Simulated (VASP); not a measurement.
These are HSE06 screened hybrid, VASP's PBE PAW potentials (set 64) (plane waves; VASP) values and carry that method's errors.

VASP input:

### POSCAR
```
PSi62
1.0
 10.9370747000   0.0000000000   0.0000000000
  0.0000000000  10.9370747000   0.0000000000
  0.0000000000   0.0000000000  10.9370747000
Si P
62 1
Cartesian
  5.4709943955  10.9353786791  10.9365623834
  6.8389936905   1.3674605762   1.3689865202
  8.2016457786   2.7336867548   0.0006689738
  9.5670839672   4.0965568942   1.3691462343
  8.2015850012  10.9369873336   2.7345552592
  9.5684852799   1.3667320128   4.0963907907
 10.9350777969   0.0011482889   0.0010977181
  1.3748577464   1.3644418583   1.3664467324
  2.7422626649   2.7441743168   0.0131964304
  4.1323110817   4.0897384670   1.3904189572
  5.4724664667   5.4638885070   0.0101812441
  6.8468802368   6.8041050500   1.3891067226
  8.1925551752   8.1949910444   0.0121684996
  9.5713701510   9.5613880951   1.3669101953
  2.7397145114   0.0076970833   2.7440911787
  4.1309248239   1.3866723081   4.0896213878
  5.5087702061   2.7432230046   2.7466642338
  8.1909668177   5.4271925062   2.7451143365
  9.5486100548   6.8034993668   4.0890958887
  5.4720751174   0.0090849445   5.4651445207
  6.8463853746   1.3851734651   6.8083666560
  8.1991022043   2.7378328052   5.4386567402
  9.5522176171   4.0885120207   6.8093267846
  8.1920184229   0.0070976671   8.1979980246
  9.5702446155   1.3649599519   9.5618616507
 10.9357687947   5.4664305566  10.9360134866
  1.3730141253   6.8268934339   1.3851369692
  2.7283067673   8.2073539297   0.0183044709
  4.1095436369   9.5610524472   1.3852918808
 10.9358920730   2.7336779220   2.7346486344
  1.3649634047   4.0987664819   4.1012311943
  2.7562404673   5.4567346824   2.7624720056
  4.1240808269   6.8105760096   4.1680466204
  5.4785406457   8.1783194000   2.7633300749
  6.8358484973   9.5708037286   4.1009004638
 10.9356362494  10.9347694720   5.4664365468
  1.3727274164   1.3833452324   6.8282808587
  2.7560662605   2.7604534733   5.4580766921
  4.1243751086   4.1664790412   6.8114356451
  6.7682104994   6.8095083860   6.8116026280
  8.1732652476   8.1768968770   5.4578062281
  9.5504715405   9.5606560668   6.8278646012
  2.7283628362   0.0169297210   8.2090125283
  4.1088071211   1.3847775124   9.5636167679
  5.4775915110   2.7622878723   8.1799446734
  6.8361472687   4.0990473241   9.5717527189
  8.1736512957   5.4571185333   8.1791381614
  9.5500258810   6.8274490526   9.5627074092
 10.9267647594   8.1950655608   2.7447428293
  1.3739274126   9.5610736531   4.0938011561
 10.9270684294   5.4637483747   5.4650249533
  1.3505195605   6.8363339328   6.8381378250
  2.7257577136   8.2110358467   5.4921036552
  4.1005313955   9.5846264236   6.8385049739
 10.9293167267   2.7430756133   8.1995508421
  1.3751606355   4.0926213979   9.5657846274
  2.7247869717   5.4898580386   8.2120167820
  4.0987118895   6.8355037443   9.5864369459
  5.4461750702   8.2092284984   8.2122472229
  6.8438505949   9.5602952297   9.5648514959
 10.9185636223   8.2080865595   8.2094067279
  1.3681968798   9.5677042666   9.5692963022
  5.4795103049   5.4544672234   5.4554448633
```

INCAR:
```
! general
SYSTEM  =PSi62
PREC    =Normal
ENCUT   =400   ! plane-wave cut-off (eV)
LREAL   =Auto   ! projection in real space or not
LASPH   =.TRUE.
ISYM    =0

! electronic loop
EDIFF   =1E-5
NELM    =50
NELMIN  =4
ALGO    =Normal   ! blocked Davidson

! smearing
ISMEAR  =0
SIGMA   =0.05

! functional
GGA     =PE   ! PBE
LHFCALC =.TRUE.
AEXX    =0.25
HFSCREEN=0.2
PRECFOCK=Fast

! spin
ISPIN   =2
MAGMOM  =63*0.0476
NUPDOWN =3

! ions
ISIF    =0

! output
LWAVE   =.FALSE.
LCHARG  =.FALSE.
LORBIT  =10
```

KPOINTS:
```
Automatic mesh
0
Gamma
1 1 1
0 0 0
```

POTCAR, in this order: Si P (PBE.64 set). Program: vasp_gam. Read from the step before: WAVECAR.

Output of the run:

**OSZICAR**
```
       N       E                     dE             d eps       ncg     rms          rms(c)
DAV:   1    -0.387730901903E+03   -0.38773E+03   -0.12457E+01   640   0.797E+00    0.191E+01
DAV:   2    -0.387872999256E+03   -0.14210E+00   -0.41335E-01   712   0.126E+00    0.124E+01
DAV:   3    -0.387872693400E+03    0.30586E-03   -0.41514E-02   736   0.296E-01    0.742E+00
DAV:   4    -0.387869512551E+03    0.31808E-02   -0.10037E-02   712   0.150E-01    0.429E+00
DAV:   5    -0.387868134854E+03    0.13777E-02   -0.26985E-03   736   0.810E-02    0.246E+00
DAV:   6    -0.387867611639E+03    0.52322E-03   -0.73430E-04   728   0.443E-02    0.141E+00
DAV:   7    -0.387867443832E+03    0.16781E-03   -0.23063E-04   728   0.260E-02    0.807E-01
DAV:   8    -0.387867396933E+03    0.46900E-04   -0.73747E-05   680   0.154E-02    0.462E-01
DAV:   9    -0.387867388235E+03    0.86980E-05   -0.23989E-05   480   0.952E-03
   1 F= -.38786739E+03 E0= -.38786739E+03  d E =-.133005E-12  mag=     3.0000
```

**OUTCAR**
```
------------------------ aborting loop because EDIFF is reached ----------------------------------------
  volume of cell :     1308.29
      direct lattice vectors                 reciprocal lattice vectors
    10.937074700  0.000000000  0.000000000     0.091432127  0.000000000  0.000000000
     0.000000000 10.937074700  0.000000000     0.000000000  0.091432127  0.000000000
     0.000000000  0.000000000 10.937074700     0.000000000  0.000000000  0.091432127
 POSITION                                       TOTAL-FORCE (eV/Angst)
 -----------------------------------------------------------------------------------
      5.47099     10.93538     10.93656        -0.049171     -0.008506     -0.003085
      6.83899      1.36746      1.36899         0.087362      0.037146      0.027434
      8.20165      2.73369      0.00067         0.046434     -0.046682     -0.017486
      9.56708      4.09656      1.36915        -0.027475     -0.091171      0.028464
      8.20159     10.93699      2.73456         0.043369     -0.026716     -0.041959
      9.56849      1.36673      4.09639        -0.032993      0.034555     -0.074764
     10.93508      0.00115      0.00110         0.010551     -0.019880     -0.010010
      1.37486      1.36444      1.36645        -0.011661      0.020414      0.016407
      2.74226      2.74417      0.01320         0.022691     -0.042021     -0.029917
      4.13231      4.08974      1.39042        -0.013752      0.001443      0.027384
      5.47247      5.46389      0.01018        -0.013772      0.007503     -0.013851
      6.84688      6.80411      1.38911        -0.005719      0.026303      0.028296
      8.19256      8.19499      0.01217         0.038749     -0.029111     -0.022199
      9.57137      9.56139      1.36691        -0.018270      0.009727      0.016889
      2.73971      0.00770      2.74409         0.036439     -0.019738     -0.031530
      4.13092      1.38667      4.08962        -0.032686      0.023869      0.009615
      5.50877      2.74322      2.74666        -0.210737     -0.131290     -0.139722
      8.19097      5.42719      2.74511         0.136554      0.203178     -0.132926
      9.54861      6.80350      4.08910        -0.034973      0.024762      0.012063
      5.47208      0.00908      5.46514        -0.011984     -0.016267      0.008132
      6.84639      1.38517      6.80837        -0.009777      0.031780      0.031815
      8.19910      2.73783      5.43866         0.122180     -0.125971      0.191035
      9.55222      4.08851      6.80933        -0.029305      0.014030      0.023886
      8.19202      0.00710      8.19800         0.036948     -0.022360     -0.031239
      9.57024      1.36496      9.56186        -0.015897      0.013497      0.014965
     10.93577      5.46643     10.93601         0.001818      0.031978      0.004036
      1.37301      6.82689      1.38514        -0.004426      0.031065      0.022072
      2.72831      8.20735      0.01830         0.010475     -0.016354     -0.024912
      4.10954      9.56105      1.38529        -0.034667      0.015064      0.023424
     10.93589      2.73368      2.73465         0.023228     -0.040005     -0.045386
      1.36496      4.09877      4.10123        -0.006693      0.020063      0.005766
      2.75624      5.45673      2.76247         0.018267     -0.003802     -0.036377
      4.12408      6.81058      4.16805        -0.009359      0.011233      0.001291
      5.47854      8.17832      2.76333         0.008776     -0.020192     -0.045565
      6.83585      9.57080      4.10090        -0.006750      0.002312      0.012872
     10.93564     10.93477      5.46644         0.011230     -0.010306      0.036887
      1.37273      1.38335      6.82828        -0.001655      0.023604      0.033497
      2.75607      2.76045      5.45808         0.028946     -0.043004     -0.004546
      4.12438      4.16648      6.81144        -0.015478      0.001606      0.006102
      6.76821      6.80951      6.81160        -0.002641      0.009270      0.003950
      8.17327      8.17690      5.45781         0.049969     -0.012403     -0.011930
      9.55047      9.56066      6.82786        -0.022959      0.008861      0.031624
      2.72836      0.01693      8.20901         0.013433     -0.023855     -0.015253
      4.10881      1.38478      9.56362        -0.035585      0.021794      0.010921
      5.47759      2.76229      8.17994         0.013130     -0.047747     -0.019559
      6.83615      4.09905      9.57175        -0.013286      0.022769      0.002227
      8.17365      5.45712      8.17914         0.046464     -0.016256     -0.011618
      9.55003      6.82745      9.56271        -0.019739      0.031563      0.007983
     10.92676      8.19507      2.74474         0.021551     -0.026664     -0.034047
      1.37393      9.56107      4.09380        -0.022352      0.025975     -0.001743
     10.92707      5.46375      5.46502         0.015757      0.008466      0.009462
      1.35052      6.83633      6.83814        -0.028761      0.033902      0.028345
      2.72576      8.21104      5.49210         0.036218     -0.046011      0.024573
      4.10053      9.58463      6.83850        -0.030865      0.032534      0.029409
     10.92932      2.74308      8.19955         0.020789     -0.034469     -0.032100
      1.37516      4.09262      9.56578        -0.021548     -0.009612      0.021165
      2.72479      5.48986      8.21202         0.041279      0.017702     -0.041483
      4.09871      6.83550      9.58644        -0.024765      0.032021      0.026654
      5.44618      8.20923      8.21225        -0.023740     -0.036616     -0.032838
      6.84385      9.56030      9.56485         0.002657      0.021994      0.016117
     10.91856      8.20809      8.20941         0.024371     -0.020547     -0.019086
      1.36820      9.56770      9.56930        -0.031881      0.037272      0.032021
      5.47951      5.45447      5.45544        -0.094312      0.098301      0.098349
 -----------------------------------------------------------------------------------
    total drift:                               -0.002025     -0.026748     -0.002842
  FREE ENERGIE OF THE ION-ELECTRON SYSTEM (eV)
  ---------------------------------------------------
  free  energy   TOTEN  =      -387.8673882348 eV

  energy  without entropy=     -387.8673882348  energy(sigma->0) =     -387.86738823

  exchange ACFDT corr.  =         0.00000000  see jH, gK, PRB 81, 115126

 total charge

# of ion       s       p       d       tot
------------------------------------------
    1        0.752   0.950   0.000   1.701
    2        0.750   0.957   0.000   1.706
    3        0.749   0.964   0.000   1.713
    4        0.750   0.956   0.000   1.706
    5        0.749   0.964   0.000   1.713
    6        0.750   0.957   0.000   1.707
    7        0.749   0.960   0.000   1.709
    8        0.748   0.963   0.000   1.710
    9        0.752   0.954   0.000   1.706
   10        0.749   0.957   0.000   1.706
   11        0.748   0.966   0.000   1.714
   12        0.749   0.957   0.000   1.706
   13        0.752   0.955   0.000   1.707
   14        0.748   0.963   0.000   1.710
   15        0.752   0.954   0.000   1.706
   16        0.749   0.957   0.000   1.706
   17        0.792   0.885   0.000   1.678
   18        0.792   0.885   0.000   1.678
   19        0.749   0.957   0.000   1.706
   20        0.748   0.966   0.000   1.714
   21        0.749   0.957   0.000   1.706
   22        0.792   0.887   0.000   1.679
   23        0.749   0.957   0.000   1.707
   24        0.752   0.955   0.000   1.707
   25        0.748   0.963   0.000   1.711
...
```
(Selected blocks of OUTCAR.)

The supercell is sampled at Γ alone, which is coarse: total energies, pressure and levels can be off, energies of defects by several tenths of an eV.

The cell is a supercell with a defect, built from Si (diamond): P_Si-vac_Si, a phosphorus atom next to a vacancy, neutral. NUPDOWN holds the total moment at 3 μB (a quartet). The ground state of this defect is a doublet, so the energy and forces here are those of an excited spin state. The cell's shape comes from a PBE relaxation.
